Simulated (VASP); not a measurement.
VASP ran on this input.

INCAR:
```
MAGMOM = 2*2.9 2*-0.1
NSW = 40   # most ionic steps
GGA = PE   # PBE
ENCUT = 500
LWAVE = .False.
LREAL = .False.   # projection in real space or not
EDIFFG = -0.02   # ionic stop
ALGO = Normal
ISMEAR = 1
NELM = 100
EDIFF = 1E-6   # SCF stop (eV)
LASPH = .True.   # aspherical one-centre terms
SIGMA = 0.1   # width (eV)
LCHARG = .False.
IBRION = 2   # conjugate gradients
SYSTEM = MnAs
LMAXMIX = 4   # l cut-off of mixed one-centre charges
ISIF = 3   # ions, shape and volume
PREC = Accurate
LORBIT = 10
ISPIN = 2   # spin-polarised
PSTRESS = 450
```

**POSCAR**
```
MnAs
1.0
  1.5676178095  -2.7151842658   0.0000000000
  1.5676178095   2.7151842658   0.0000000000
  0.0000000000   0.0000000000   5.5328994656
Mn As
2 2
Cartesian
  1.5676178095  -2.7151842658   2.7664497328
  1.5676178095  -2.7151842658   5.5328994656
  1.5676178095   0.9050632321   1.3832248664
  1.5676178095  -0.9050632321   4.1496745992
```

### KPOINTS
```
Regular mesh
0
gamma
  11 11 6
0 0 0
```

POTCAR, in this order: Mn_pv As (PBE.64 set). Program: vasp_std.

### Question
Translate this PBE calculation to Quantum ESPRESSO's pw.x.

### Answer
One equivalent input (not run):
```
&CONTROL
  calculation = 'vc-relax'
  pseudo_dir = './pseudo'
  outdir = './out'
  tprnfor = .true.
  tstress = .true.
  nstep = 40
  forc_conv_thr = 0.00078
/
&SYSTEM
  ibrav = 0
  nat = 4
  ntyp = 2
  ecutwfc = 96
  occupations = 'smearing'
  smearing = 'methfessel-paxton'
  degauss = 0.00735
  input_dft = 'pbe'
  nspin = 2
  starting_magnetization(1) = 0.29
  starting_magnetization(2) = -0.01
/
&ELECTRONS
  conv_thr = 7.3e-08
  electron_maxstep = 100
/
&IONS
/
&CELL
  press = 450
/
ATOMIC_SPECIES
  Mn 54.938 Mn.upf
  As 74.922 As.upf
CELL_PARAMETERS angstrom
     1.5676178   -2.7151843   -0.0000000
     1.5676178    2.7151843   -0.0000000
    -0.0000000   -0.0000000    5.5328995
ATOMIC_POSITIONS crystal
  Mn   1.0000000  0.0000000  0.5000000
  Mn   1.0000000  0.0000000  1.0000000
  As   0.3333330  0.6666670  0.2500000
  As   0.6666670  0.3333330  0.7500000
K_POINTS automatic
  11 11 6 0 0 0
```
The two are equivalent in intent, not identical: the potentials are each code's own (VASP's PAW set, PseudoDojo norm-conserving files in pw.x), so ENCUT and ecutwfc are chosen apart and not converted; conv_thr bounds pw.x's estimated SCF error, while EDIFF bounds the energy change between steps; starting_magnetization is a fraction of the valence charge and MAGMOM a moment in μB, so they match only roughly; forc_conv_thr acts on force components and is met together with etot_conv_thr.

The compound is MnAs in the NiAs type structure. It was relaxed first under an external pressure of 45 GPa.
